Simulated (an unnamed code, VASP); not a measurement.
Mg3Re2 in VASP and in the unnamed code

```
Mg Re
1.0
     4.37574    0.00000    0.00000
     0.00000    4.37574    0.00000
     0.00000    0.00000    4.37574
Mg Re
3 2
Cartesian
  2.1879 0.0000 0.0000
  0.0000 2.1879 0.0000
  0.0000 0.0000 2.1879
  2.1879 2.1879 2.1879
  0.0000 0.0000 0.0000
```

Alike in both runs: task relaxation of cell and atoms; functional PBE; k mesh 4 × 4 × 4; occupations gaussian, width 0.1 eV; no spin polarisation.

|  | VASP | unnamed code |
| --- | --- | --- |
| version | VASP 6.6.1 | unnamed code |
| potentials or method | VASP PAW PBE potentials, release 64 (Mg, Re) | scalar-relativistic, plane waves, PAW |
| plane-wave cutoff (eV) | 600 | 420 |
| valence electrons in the cell | 20 | 60 |

```tsv
	VASP	unnamed code	unnamed code less VASP
gap on the k mesh at the Fermi level, each at its own relaxed structure (eV)	none	none	-
relaxed volume (Å³/atom)	22.65	22.76	+0.113
relaxed cell length with the largest relative difference (Å)	4.838	4.846	+0.0080
energy change over the relaxation (meV/atom)	-453	-459	-5.5
```

A gap of «none» marks a metal or a gap that the smearing closes. The two sets of potentials don't hold the same shells in valence.

Caveats: the volume moved by over 15 % (VASP). Spin-orbit coupling is left out, which matters for the levels of Re.

Run times:

|  | VASP | unnamed code |
| --- | --- | --- |
| wall time | not given | 15 s |
| run on | 1 core | 1 thread |
| processor | Intel Xeon Platinum 8488C (Sapphire Rapids) | Arm Neoverse V2 |
| launch command | `mpirun -np 1 vasp_std > vasp.out` | `dft run input.yaml --threads 1 --pin off --max-ram 2048MiB --backend cpu --events-out ev --progress --plain --runs-dir out` |

Each time is that of a single run on a shared host, so it is rough. The unnamed code's time covers its whole relaxation, of 8 steps. The unnamed code was a development build. These times show the scale of the cost.
